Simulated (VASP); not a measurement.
# Cu in VASP: a series of runs

One slab, Cu, is run at these levels: PBE; tasks: single point.

Program: VASP 6.6.1. These are calculated values, not measurements. Logs are shortened: lines on timing, memory, paths and dates and some standing lists are left out, and cuts for length are marked.

## 1. Starting point

The cell holds a slab with vacuum, 1 atom: a = 2.566 Å, b = 3.630 Å, c = 9.000 Å, α = 90.00°, β = 90.00°, γ = 90.00°.

The slab is cut from a database's or a generator's crystal, which needn't be the stable form of the element.

## 2. Single point, PBE

INCAR

```
SYSTEM = Cu
  PREC = Accurate
  ENCUT = 520
  EDIFF = 1E-6
  ISMEAR = -1
  SIGMA = 0.05
  LREAL = .False.
  LASPH = .True.
  NELM = 60
  ALGO = Normal
  ISIF = 2
  LWAVE = .False.
  LCHARG = .False.
  LDIPOL = .True.
  IDIPOL = 3
  DIPOL = 0.5 0.5 0.500
  GGA = PE
  NBANDS = 12
```

KPOINTS

```
Automatic mesh
0
Gamma
  16 11 1
  0 0 0
```

POSCAR

```
Cu
1.0
    2.5664536728      0.0000000000      0.0000000000
    0.0000000000      3.6295135912      0.0000000000
    0.0000000000      0.0000000000      9.0000000000
Cu
1
Direct
    0.0000000000      0.0000000000      0.5000000000
```

Potentials or basis: VASP PAW PBE potentials, release 64 (Cu).

Run with:

```bash
cat potpaw_PBE.64/Cu/POTCAR > POTCAR
mpirun -np 1 vasp_std > vasp.out
```

OUTCAR:

```text
SYSTEM = Cu
   PREC = Accurate
   ENCUT = 520
   EDIFF = 1E-6
   ISMEAR = -1
   LREAL = .False.
   LASPH = .True.
   NELM = 60
   ISIF = 2
   GGA = PE

 ion  position               nearest neighbor table
   1  0.000  0.000  0.500-

  LATTYP: Found a simple orthorhombic cell.
 ALAT       =     2.5664536728
 B/A-ratio  =     1.4142135623
 C/A-ratio  =     3.5067845157

  Lattice vectors:

 A1 = (   2.5664536728,   0.0000000000,   0.0000000000)
 A2 = (   0.0000000000,   3.6295135912,   0.0000000000)
 A3 = (   0.0000000000,   0.0000000000,   9.0000000000)

Analysis of symmetry for initial positions (statically):
=====================================================================
 Subroutine PRICEL returns:
 Original cell was already a primitive cell.

 Routine SETGRP: Setting up the symmetry group for a
 simple orthorhombic supercell.

 Subroutine GETGRP returns: Found  8 space group operations
 (whereof  8 operations were pure point group operations)
 out of a pool of  8 trial point group operations.

The static configuration has the point symmetry D_2h.

Analysis of symmetry for dynamics (positions and initial velocities):
=====================================================================
 Subroutine PRICEL returns:
 Original cell was already a primitive cell.

 Routine SETGRP: Setting up the symmetry group for a
 simple orthorhombic supercell.

 Subroutine GETGRP returns: Found  8 space group operations
 (whereof  8 operations were pure point group operations)
 out of a pool of  8 trial point group operations.

The dynamic configuration has the point symmetry D_2h.

 Subroutine INISYM returns: Found  8 space group operations
 (whereof  8 operations are pure point group operations),
 and found     1 'primitive' translations

----------------------------------------------------------------------------------------

                                     Primitive cell

  volume of cell :      83.8348

  direct lattice vectors                    reciprocal lattice vectors
     2.566453673  0.000000000  0.000000000     0.389642724  0.000000000  0.000000000
     0.000000000  3.629513591  0.000000000     0.000000000  0.275519012  0.000000000
     0.000000000  0.000000000  9.000000000     0.000000000  0.000000000  0.111111111

  length of vectors
     2.566453673  3.629513591  9.000000000     0.389642724  0.275519012  0.111111111

  position of ions in fractional coordinates (direct lattice)
     0.000000000  0.000000000  0.500000000

  ion indices of the primitive-cell ions
   primitive index   ion index
                 1           1

----------------------------------------------------------------------------------------

 KPOINTS: Automatic mesh

Automatic generation of k-mesh.
 Grid dimensions read from file:
 generate k-points for:   16   11    1

 Generating k-lattice:

  Cartesian coordinates                     Fractional coordinates (reciprocal lattice)
     0.024352670  0.000000000  0.000000000     0.062500000  0.000000000  0.000000000
     0.000000000  0.025047183  0.000000000     0.000000000  0.090909091  0.000000000
     0.000000000  0.000000000  0.111111111     0.000000000  0.000000000  1.000000000

  Length of vectors
     0.024352670  0.025047183  0.111111111

  Shift w.r.t. Gamma in fractional coordinates (k-lattice)
     0.000000000  0.000000000  0.000000000

 Subroutine IBZKPT returns following result:
 ===========================================

 Found     54 irreducible k-points:

 Following reciprocal coordinates:
            Coordinates               Weight
  0.000000  0.000000  0.000000      1.000000
  0.062500  0.000000  0.000000      2.000000
  0.125000  0.000000  0.000000      2.000000
  0.187500  0.000000  0.000000      2.000000
  0.250000  0.000000  0.000000      2.000000
  0.312500  0.000000  0.000000      2.000000
[... 16 lines left out ...]
  0.250000  0.181818  0.000000      4.000000
  0.312500  0.181818  0.000000      4.000000
 [... further k-points ...]
   k-points           NKPTS =     54   k-points in BZ     NKDIM =     54   number of bands    NBANDS=     12
   number of dos      NEDOS =    301   number of ions     NIONS =      1
   total plane-waves  NPLWV =  39200
   dimension x,y,z NGX =    20 NGY =   28 NGZ =   70
   dimension x,y,z NGXF=    40 NGYF=   56 NGZF=  140
   ions per type =               1
   NGX,Y,Z   is equivalent  to a cutoff of  12.96, 12.83, 12.93 a.u.
   NGXF,Y,Z  is equivalent  to a cutoff of  25.91, 25.65, 25.86 a.u.
 SYSTEM =  Cu
   PREC   = accura    normal or accurate (medium, high low for compatibility)
   ISTART =      0    job   : 0-new  1-cont  2-samecut
   ICHARG =      2    charge: 1-file 2-atom 10-const
   ISPIN  =      1    spin polarized calculation?
   LNONCOLLINEAR =      F non collinear calculations
   LSORBIT =      F    spin-orbit coupling
   LASPH  =      T    aspherical Exc in radial PAW
   ENCUT  =  520.0 eV  38.22 Ry    6.18 a.u.   4.77  6.75 16.73*2*pi/ulx,y,z
   NELM   =     60;   NELMIN=  2; NELMDL= -5     # of ELM steps
   EDIFF  = 0.1E-05   stopping-criterion for ELM
   LREAL  =      F    real-space projection
   EDIFFG = 0.1E-04   stopping-criterion for IOM
   NSW    =      0    number of steps for IOM
   IBRION =     -1    ionic relax: 0-MD 1-quasi-New 2-CG
   NFREE  =      0    steps in history (QN), initial steepest desc. (CG)
   ISIF   =      2    stress and relaxation
   ISYM   =      2    0-nonsym 1-usesym 2-fastsym
   POTIM  = 0.5000    time-step for ionic-motion
   TEBEG  =    0.0;   TEEND  =   0.0 temperature during run
   PSTRESS=    0.0 pullay stress
   NELECT =      11.0000    total number of electrons
   NUPDOWN=      -1.0000    fix difference up-down
   EMIN   =  10.00;   EMAX   =-10.00  energy-range for DOS
   EFERMI =   0.00;   METHOD = LEGACY
   ISMEAR =    -1;   SIGMA  =   0.05  broadening in eV -4-tet -1-fermi 0-gaus
   EFERMI_NEDOS =   21; number of points for ismear=-14 and -15
   IALGO  =     38    algorithm
   IMIX   =      4    mixing-type and parameters
     AMIX     =   0.40;   BMIX     =  1.00
     AMIX_MAG =   1.60;   BMIX_MAG =  1.00
  volume/ion in A,a.u.               =      83.83       565.75
  Fermi-wavevector in a.u.,A,eV,Ry     =   0.831887  1.572038  9.415718  0.692036
  Thomas-Fermi vector in A             =   1.944850
   LORBIT       =      0    0 simple, 1 ext, 2 COOP (PROOUT), +10 PAW based schemes
   GGA     = PE    functional components
   LHFCALC =     F    Hartree Fock is set to
   AEXX    =    0.0000 exact exchange contribution
   IVDW    =     0    specifies the selected vdW correction
   LEPSILON=     F    determine dielectric tensor
   LRPA    =     F    only Hartree local field effects (RPA)
 non-spin polarized calculation
  energy-cutoff  :      520.00
  volume of cell :       83.83
 maximum number of plane-waves:      2282
 NGX is ok and might be reduce to    20
   NGX =  9   NGY = 13   NGZ = 33

 dipolmoment           0.000000      0.000000     -0.000000 electrons x Angstroem

 number of electron      10.9999974 magnetization

 dipolmoment           0.000000      0.000000      0.000000 electrons x Angstroem

 Free energy of the ion-electron system (eV)
  ---------------------------------------------------
  ext. energy  EPLUGINS =         0.00000000
  ---------------------------------------------------
  free energy    TOTEN  =        -1.81827265 eV

  energy without entropy =       -1.81270468  energy(sigma->0) =       -1.81548867

 E-fermi :  -3.2925     XC(G=0):  -3.8710

 val. band max:       -3.3166955378   @ k =   0.3125   0.1818   0.0000
 cond. band min:      -3.2729980397   @ k =   0.0625   0.4545   0.0000
 fundamental gap:      0.0436974981
 Fermi energy:        -3.2925017165

 k-point     1 :       0.0000    0.0000    0.0000
  band No.  band energies     occupation
      1      -6.3682      2.00000
      2      -4.7511      2.00000
      3      -4.1551      2.00000
      4      -4.0467      2.00000
      5      -3.7036      1.99946
      6      -3.6559      1.99861
      7      -0.9120      0.00000
      8       1.2761      0.00000
      9       4.9024      0.00000
     10       5.1060      0.00000
     11       6.0795      0.00000
     12       8.0976      0.00000

 k-point     2 :       0.0625    0.0000    0.0000
  band No.  band energies     occupation
      1      -6.2633      2.00000
      2      -4.7240      2.00000
      3      -4.1432      2.00000
      4      -4.0407      2.00000
      5      -3.7422      1.99975
      6      -3.7108      1.99954
      7      -0.7918      0.00000
      8       1.3624      0.00000
      9       5.0236      0.00000
     10       5.2033      0.00000
     11       6.1609      0.00000
     12       8.1626      0.00000

 k-point     3 :       0.1250    0.0000    0.0000
  band No.  band energies     occupation
      1      -5.9504      2.00000
      2      -4.6472      2.00000
      3      -4.1078      2.00000
      4      -4.0236      2.00000
      5      -3.8530      1.99997
      6      -3.8488      1.99997
      7      -0.4499      0.00000
      8       1.6218      0.00000
      9       5.3784      0.00000
     10       5.4928      0.00000
     11       6.4046      0.00000
     12       8.3535      0.00000
[... 286 lines left out ...]
 k-point    23 :       0.2500    0.1818    0.0000
  band No.  band energies     occupation
      1      -4.6139      2.00000
      2      -4.3505      2.00000
      3      -4.2180      2.00000
      4      -4.0854      2.00000
      5      -4.0065      2.00000
      6      -3.8414      1.99997
      7       1.1408      0.00000
      8       3.0161      0.00000
      9       3.9838      0.00000
     10       6.8922      0.00000
     11       7.6435      0.00000
     12       8.2537      0.00000

 k-point    24 :       0.3125    0.1818    0.0000
  band No.  band energies     occupation
      1      -4.4453      2.00000
      2      -4.3846      2.00000
      3      -4.1656      2.00000
      4      -4.0126      2.00000
      5      -3.9725      2.00000
      6      -3.3167      1.23733
      7       1.9827      0.00000
      8       3.7877      0.00000
      9       4.6928      0.00000
     10       6.1530      0.00000
     11       7.6867      0.00000
     12       8.5585      0.00000

 [... further k-points ...]

------------------------ aborting loop because EDIFF is reached ----------------------------------------

 vacuum level on the upper side and lower side of the slab       (xc-potential included)        -0.854        -0.854

  FORCE on cell =-STRESS in cart. coord.  units (eV):
  Direction    XX          YY          ZZ          XY          YZ          ZX
  --------------------------------------------------------------------------------------
  -------------------------------------------------------------------------------------
  Total       -1.7835206     -1.4590530     -0.0141850      0.0000000      0.0000000      0.0000000
  in kB      -34.0850821    -27.8841410     -0.2710909      0.0000000      0.0000000      0.0000000
  external PRESSURE =     -20.7467713 kB  Pullay stress =       0.0000000 kB

 VOLUME and BASIS-vectors are now :
 -----------------------------------------------------------------------------
  energy-cutoff  :      520.00
  volume of cell :       83.83
      direct lattice vectors                 reciprocal lattice vectors
     2.566453673  0.000000000  0.000000000     0.389642724  0.000000000  0.000000000
     0.000000000  3.629513591  0.000000000     0.000000000  0.275519012  0.000000000
     0.000000000  0.000000000  9.000000000     0.000000000  0.000000000  0.111111111

 POSITION                                       TOTAL-FORCE (eV/Angst)
 -----------------------------------------------------------------------------------
      0.00000      0.00000      4.50000         0.000000      0.000000      0.000000
 -----------------------------------------------------------------------------------
    total drift:                                0.000000     -0.000000      0.000000

  FREE ENERGIE OF THE ION-ELECTRON SYSTEM (eV)
  ---------------------------------------------------
  free  energy   TOTEN  =        -1.8182726508 eV

  energy  without entropy=       -1.8127046826  energy(sigma->0) =       -1.81548867

 vacuum level on the upper side and lower side of the slab         1.004         1.004
```

Wall time 44 s (1 thread of Intel Xeon 6975P-C (Granite Rapids), shared host); peak memory 0.21 GiB.

What came out:

```yaml
Free_energy: -1.8183 eV
Band_gap_on_the_k_mesh: none (metal or under the smearing width)
```

Levels at points of the mesh, in eV from the Fermi level:
```tsv
k point	band 2	band 3	band 4	band 5	band 6	band 7	band 8	band 9	band 10	band 11
(0.00, 0.00, 0.00)	-1.46	-0.86	-0.75	-0.41	-0.36	2.38	4.57	8.19	8.40	9.37
(0.50, 0.00, 0.00)	-1.27	-0.82	-0.60	-0.50	2.81	4.11	7.67	9.39	10.12	10.28
```

[end of part 1 of 2]
